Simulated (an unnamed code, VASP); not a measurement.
# Cross-check of HfS2 (1T-HfS2 bilayer, AB) between VASP and the unnamed code, part 2 of 2

Aim: how closely do two programs agree when they are given the same cell, functional and k mesh? Of the first pair: The structure shown is the start of the unnamed-code relaxation below; VASP solves that cell, so the two are compared at the walk's first step.

VASP 6.6.1 and the unnamed code.

So far: Set-up; the unnamed code: relaxation, LDA; VASP: single point, LDA, start cell, pair 1.

**3. VASP: single point, LDA, start cell, pair 1 (continued)**

Level of this step: LDA; plane waves and PAW (S, Hf_pv) (VASP).

Numbers of over 12 decimals in the logs are rounded to 6 here.

Parts of OUTCAR (step 3):

```text
ion  position               nearest neighbor table
   1  0.667  0.333  0.405-   5 2.65   5 2.65   5 2.65
   2  0.333  0.667  0.470-   5 2.64   5 2.64   5 2.64
   3  0.000  0.000  0.530-   6 2.65   6 2.65   6 2.65
   4  0.667  0.333  0.595-   6 2.64   6 2.64   6 2.64
   5  0.000  0.000  0.438-   2 2.64   2 2.64   2 2.64   1 2.65   1 2.65   1 2.65
   6  0.333  0.667  0.562-   4 2.64   4 2.64   4 2.64   3 2.65   3 2.65   3 2.65

  LATTYP: Found a hexagonal cell.
 ALAT       =     3.6400000000
 C/A-ratio  =    13.6879994505

 Subroutine GETGRP returns: Found 12 space group operations
 (whereof  6 operations were pure point group operations)

The static configuration has the point symmetry C_3v.
 The point group associated with its full space group is D_3d.

 Found     19 irreducible k-points:

   k-points           NKPTS =     19   k-points in BZ     NKDIM =     19   number of bands    NBANDS=     28

   dimension x,y,z NGX =    24 NGY =   24 NGZ =  336
   dimension x,y,z NGXF=    48 NGYF=   48 NGZF=  672

   ENCUT  =  400.0 eV  29.40 Ry    5.42 a.u.   5.94  5.94 81.25*2*pi/ulx,y,z

   NELECT =      44.0000    total number of electrons

 k-points in reciprocal lattice and weights: Automatic mesh
   0.00000000  0.00000000  0.00000000       0.007
   0.08333333 -0.00000000  0.00000000       0.042
   0.16666667 -0.00000000  0.00000000       0.042
   0.25000000  0.00000000  0.00000000       0.042
   0.33333333  0.00000000  0.00000000       0.042
   0.41666667  0.00000000  0.00000000       0.042
   0.50000000  0.00000000  0.00000000       0.021
   0.08333333  0.08333333  0.00000000       0.042
   0.16666667  0.08333333  0.00000000       0.083
[...]
0.33333333  0.25000000  0.00000000       0.083
   0.33333333  0.33333333  0.00000000       0.014

 dipolmoment           0.000000      0.000000      0.000014 electrons x Angstroem

 average (electrostatic) potential at core
       1 -95.1148       2 -95.1378       3 -95.1377       4 -95.1146       5 -47.3006
       6 -47.3005

 E-fermi :  -3.8546

 k-point     1 :       0.0000    0.0000    0.0000
  band No.  band energies     occupation
    ...
     18      -4.8415      2.00000
     19      -4.1898      1.99755
     20      -4.1898      1.99755
     21      -4.1127      1.98861
     22      -4.1127      1.98861
     23      -2.3329      0.00000
     24      -2.3329      0.00000
     25      -2.3156      0.00000
     26      -2.3156      0.00000
     27      -2.1690      0.00000
    ...

 k-point     2 :       0.0833   -0.0000    0.0000
  band No.  band energies     occupation
    ...
     18      -4.8265      2.00000
     19      -4.6373      2.00000
     20      -4.6179      2.00000
     21      -4.3766      1.99994
     22      -4.2932      1.99969
     23      -2.3892      0.00000
     24      -2.3419      0.00000
     25      -2.1258      0.00000
     26      -2.0940      0.00000
     27      -2.0031      0.00000
    ...

 k-point     3 :       0.1667   -0.0000    0.0000
  band No.  band energies     occupation
    ...
     18      -5.6662      2.00000
     19      -5.1121      2.00000
     20      -4.7265      2.00000
     21      -4.7020      2.00000
     22      -4.6344      2.00000
     23      -2.6623      0.00000
     24      -2.5603      0.00000
     25      -1.6966      0.00000
     26      -1.6698      0.00000
     27      -1.6513      0.00000
    ...

  Total       -9.2056019     -9.2055991    -14.2403402      0.0000000      0.0000000      0.0000000
  in kB      -25.7981209    -25.7981132    -39.9076587      0.0000000      0.0000000      0.0000000
  external PRESSURE =     -30.5012976 kB  Pullay stress =       0.0000000 kB

  energy-cutoff  :      400.00
  volume of cell :      571.71
      direct lattice vectors                 reciprocal lattice vectors
     3.640000000  0.000000000  0.000000000     0.274725275  0.158612735  0.000000000
    -1.820000000  3.152332000  0.000000000     0.000000000  0.317225470  0.000000000
     0.000000000  0.000000000 49.824318000     0.000000000  0.000000000  0.020070521

 POSITION                                       TOTAL-FORCE (eV/Angst)
 -----------------------------------------------------------------------------------
      1.82000      1.05078     20.20000        -0.000000     -0.000000      2.203070
      0.00000      2.10155     23.41216         0.000000     -0.000000     -2.128782
      0.00000      0.00000     26.41216        -0.000000      0.000000      2.128782
      1.82000      1.05078     29.62432         0.000000      0.000000     -2.203070
      0.00000      0.00000     21.80608         0.000000     -0.000000     -0.028587
      0.00000      2.10155     28.01824         0.000000     -0.000000      0.028587
 -----------------------------------------------------------------------------------
    total drift:                                0.000000      0.000085      0.001748

  FREE ENERGIE OF THE ION-ELECTRON SYSTEM (eV)
  ---------------------------------------------------
  free  energy   TOTEN  =       -48.5804972513 eV

  energy  without entropy=      -48.5803511827  energy(sigma->0) =      -48.58042422

 vacuum level on the upper side and lower side of the slab         2.280         2.280

 total charge
# of ion       s       p       d       tot
------------------------------------------
    1        1.347   2.340   0.000   3.687
    2        1.348   2.336   0.000   3.684
    3        1.348   2.336   0.000   3.684
    4        1.347   2.340   0.000   3.687
    5        0.299   6.444   1.356   8.098
    6        0.299   6.444   1.356   8.098
--------------------------------------------------
tot          5.988  22.239   2.712  30.939

[... 3 further parts left out ...]
```

Harder data sets than Hf_pv exist (the GW ones), and pressures, volumes and forces can shift noticeably with them.

**4. Differences**

Known differences besides the potentials themselves: the two LDA forms differ slightly; the unnamed code cuts the interaction across the vacuum, VASP repeats the sheet with a dipole correction (LDIPOL); the data sets hold 76 valence electrons in the unnamed code (on its PAW soft_1 files) and 44 in VASP; the cutoff is 420 eV in the unnamed code and 400 eV in VASP; VASP's log shows a relativistic correction to its local exchange, the unnamed code's none. Total energies have different zeros and are not compared.

Forces (eV/Å; atoms numbered as in POSCAR):

```
atom       unnamed x, y, z          VASP x, y, z
  S1   0.000, 0.000, 2.163   0.000, 0.000, 2.203
  S2  0.000, 0.000, -2.089  0.000, 0.000, -2.129
  S3   0.000, 0.000, 2.089   0.000, 0.000, 2.129
  S4  0.000, 0.000, -2.163  0.000, 0.000, -2.203
 Hf5  0.000, 0.000, -0.028  0.000, 0.000, -0.029
 Hf6   0.000, 0.000, 0.028   0.000, 0.000, 0.029
```

The forces differ by 19 meV/Å r.m.s., which is 1.8 % of the r.m.s. force of 1.021 eV/Å (both taken over all components). Where the cell holds vacuum, a pressure given here is an average over it and none of the material.

**5. The unnamed code: relaxation, LDA**

This run makes the geometry at which the two programs are then compared.

The structure compared here is the end of the unnamed-code relaxation.

This is the run of step 2 again, met here at its other cell.

**6. VASP: single point, LDA, relaxed cell, pair 2**

The same cell, functional (in two slightly different forms), mesh and smearing now go to VASP, with its own data sets.

INCAR

```
SYSTEM = HfS2
PREC = Accurate
ENCUT = 400
EDIFF = 1E-06
NELM = 120
ISMEAR = -1
SIGMA = 0.05
LREAL = .FALSE.
ALGO = Normal
GGA = CA
NBANDS = 28
LASPH = .TRUE.
LORBIT = 11
LWAVE = .FALSE.
LCHARG = .FALSE.
ISIF = 2
LDIPOL = .TRUE.
IDIPOL = 3
DIPOL = 0.5 0.5 0.5
LVHAR = .TRUE.
GGA_COMPAT = .FALSE.
EFERMI = MIDGAP
NELMDL = -8
KPAR = 2
```

POSCAR

```
HfS2
1.0
    3.5641499321      0.0000000000      0.0000000000
   -1.7820749660      3.0866443841      0.0000000000
    0.0000000000      0.0000000000     49.8243183830
S Hf
4 2
Direct
    0.6666666667      0.3333333333      0.4122297602
    0.3333333333      0.6666666667      0.4700084889
    0.0000000000      0.0000000000      0.5299915111
    0.6666666667      0.3333333333      0.5877702398
    0.0000000000      0.0000000000      0.4410862376
    0.3333333333      0.6666666667      0.5589137624
```

KPOINTS

```
Automatic mesh
0
Gamma
12 12 1
0 0 0
```

Potentials, in the order of the species: S and Hf_pv (LDA family, release 64).

The run is started by

```console
$ mpirun -np 2 vasp_std
```

Log:

```text
[... set-up lines as in an earlier step ...]
 entering main loop
       N       E                     dE             d eps       ncg     rms          rms(c)
DAV:   1     0.274209541502E+03    0.27421E+03   -0.16534E+04  1360   0.938E+02
DAV:   2    -0.109023055807E+02   -0.28511E+03   -0.27768E+03  1488   0.206E+02
DAV:   3    -0.517934182244E+02   -0.40891E+02   -0.40480E+02  1272   0.784E+01
DAV:   4    -0.530021643237E+02   -0.12087E+01   -0.12014E+01  1340   0.160E+01
[...]
DAV:  24    -0.495799099109E+02   -0.14736E-04   -0.53336E-07   752   0.162E-03    0.206E-03
DAV:  25    -0.495799189639E+02   -0.90530E-05   -0.35247E-07   696   0.124E-03    0.888E-04
DAV:  26    -0.495799197512E+02   -0.78732E-06   -0.25782E-08   548   0.502E-04
   1 F= -.49579920E+02 E0= -.49579913E+02  d E =-.133791E-04
```

Hardware: 2 MPI ranks of Intel Xeon Platinum 8259CL at 2.50GHz (Skylake/Cascade Lake), shared host.

From OUTCAR (step 6):

```text
  Total       -0.2257140     -0.2257140     -0.2491638     -0.0000000     -0.0000000      0.0000000
  in kB       -0.6597588     -0.6597588     -0.7283023     -0.0000000     -0.0000000      0.0000000
  external PRESSURE =      -0.6826066 kB  Pullay stress =       0.0000000 kB

 POSITION                                       TOTAL-FORCE (eV/Angst)
 -----------------------------------------------------------------------------------
      1.78207      1.02888     20.53907        -0.000000     -0.000000      0.035572
     -0.00000      2.05776     23.41785         0.000000     -0.000000     -0.036856
      0.00000      0.00000     26.40647        -0.000000      0.000000      0.036856
      1.78207      1.02888     29.28525         0.000000      0.000000     -0.035572
      0.00000      0.00000     21.97682        -0.000000      0.000000      0.000104
     -0.00000      2.05776     27.84750         0.000000     -0.000000     -0.000104
 -----------------------------------------------------------------------------------
    total drift:                               -0.000000      0.000000      0.000000

  FREE ENERGIE OF THE ION-ELECTRON SYSTEM (eV)
  ---------------------------------------------------
  free  energy   TOTEN  =       -49.5799197512 eV

  energy  without entropy=      -49.5799063722  energy(sigma->0) =      -49.57991306

[... 1 part as in an earlier step ...]

[... 2 further parts left out ...]
[key lines of the parts left out:]
E-fermi :  -3.6648
```

**7. Differences**

What differs besides the data sets and the points named for the pairs above, as far as they apply: the data sets hold 76 valence electrons in the unnamed code (on its PAW soft_1 files) and 44 in VASP. Total energies have different zeros and are not compared.

Compared:

```
              quantity  unnamed  VASP  difference
gap on the k mesh (eV)   0.800  0.821      -0.021
```

The largest component of a force difference here is 35 meV/Å. A gap on the mesh is an upper bound, since the band edges may lie between its points; neither run holds spin-orbit coupling, which can move the band edges of a compound of Hf. Where the cell holds vacuum, a pressure given here is an average over it and none of the material.

**8. Summary of results**

```
r.m.s. force difference (single point, LDA, start cell, pair 1)   : 1.8 % of the r.m.s. force
r.m.s. force difference (single point, LDA, relaxed cell, pair 2) : 16 meV/Å
```

The r.m.s. force difference is 16 meV/Å (single point, LDA, relaxed cell, pair 2), beyond the 12 meV/Å picked in this series as the mark of a large difference. The data sets hold unlike numbers of valence electrons (76 in the unnamed code and 44 in VASP), so part of the differences may come from the potentials. What causes the difference of the single point, LDA, relaxed cell, pair 2 pair stays open here. Such differences can come from data sets, numerical settings and the points named under the comparisons, not from the functional's error against experiment.

[Lines on the potential files, build, host, timing and source positions are cut from VASP's logs without a mark.]

[Logs are printed without paths, hosts, clocks, repeated set-up lines and the standing remarks that a program may print on its own settings, such as how far it seeks lower states.]

[Hosts, paths, dates, database ids (printed as entryN), source tags and the programs' standing remarks are cut or masked in the printed files.]

[VASP runs that did not converge can be left out without a line of their own.]
